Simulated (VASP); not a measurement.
Write the native input for VASP 6.6.1 that does the following.

- Task: relaxation of cell and atoms
- Functional: PBE
- Potentials or basis: VASP PAW PBE potentials, release 64 (Ti_sv, Sn_d)
- Cutoff: 520 eV
- k mesh: 6 × 6 × 5
- Occupations: gaussian, width 0.15 eV
- Spin: no spin polarisation
- Further INCAR settings: PREC = Normal; ALGO = Fast; EDIFF = 0.0001; IBRION = 2; EDIFFG = -0.08; NSW = 24; ISIF = 3

The structure of Ti2Sn lies in POSCAR:

```
Ti2Sn
1.0
    3.7843855100      0.0000000000      0.0000000000
    0.0000000000      3.7843855100      0.0000000000
    0.0000000000      0.0000000000      4.7446228400
Ti Sn
2 1
Direct
    0.0000000000      0.0000000000      0.0000000000
    0.5000000000      0.5000000000      0.0000000000
    0.5000000000      0.5000000000      0.5000000000
```

The cell was built by a generator and needn't be a form met in nature.

The input as run:

INCAR

```
ALGO = Fast
EDIFF = 1E-4
EDIFFG = -0.08
ENCUT = 520
GGA = PE
IBRION = 2
ISIF = 3
ISMEAR = 0
KPAR = 2
LASPH = True
LCHARG = False
LREAL = False
LWAVE = False
NELM = 60
NSW = 24
PREC = Normal
SIGMA = 0.15
```

KPOINTS

```
k-points
0
Gamma
  6 6 5
```

Potentials or basis: VASP PAW PBE potentials, release 64 (Ti_sv, Sn_d).

The run is started by

```bash
$ cat potpaw_PBE.64/Ti_sv/POTCAR potpaw_PBE.64/Sn_d/POTCAR > POTCAR
$ mpirun -np 2 vasp_std > vasp.out
```

Results of the run:

- Relaxed volume: 23.16 Å³/atom
- Relaxed cell: a = 3.585 Å, b = 3.585 Å, c = 5.405 Å, α = 90.00°, β = 90.00°, γ = 90.00°
- Space group after relaxing (to 0.05 Å): P4/mmm (No. 123)
- Energy gained by relaxing: 385.5 meV/atom
- Ionic steps: 9
- Pressure after relaxing: 0.3 GPa
- Band gap on the k mesh: none (metal or under the smearing width)

It took 2.2 min on 2 MPI ranks on Intel(R) Xeon(R) Platinum 8488C (Sapphire Rapids), with other jobs on the host, peak memory 0.17 GiB a rank.
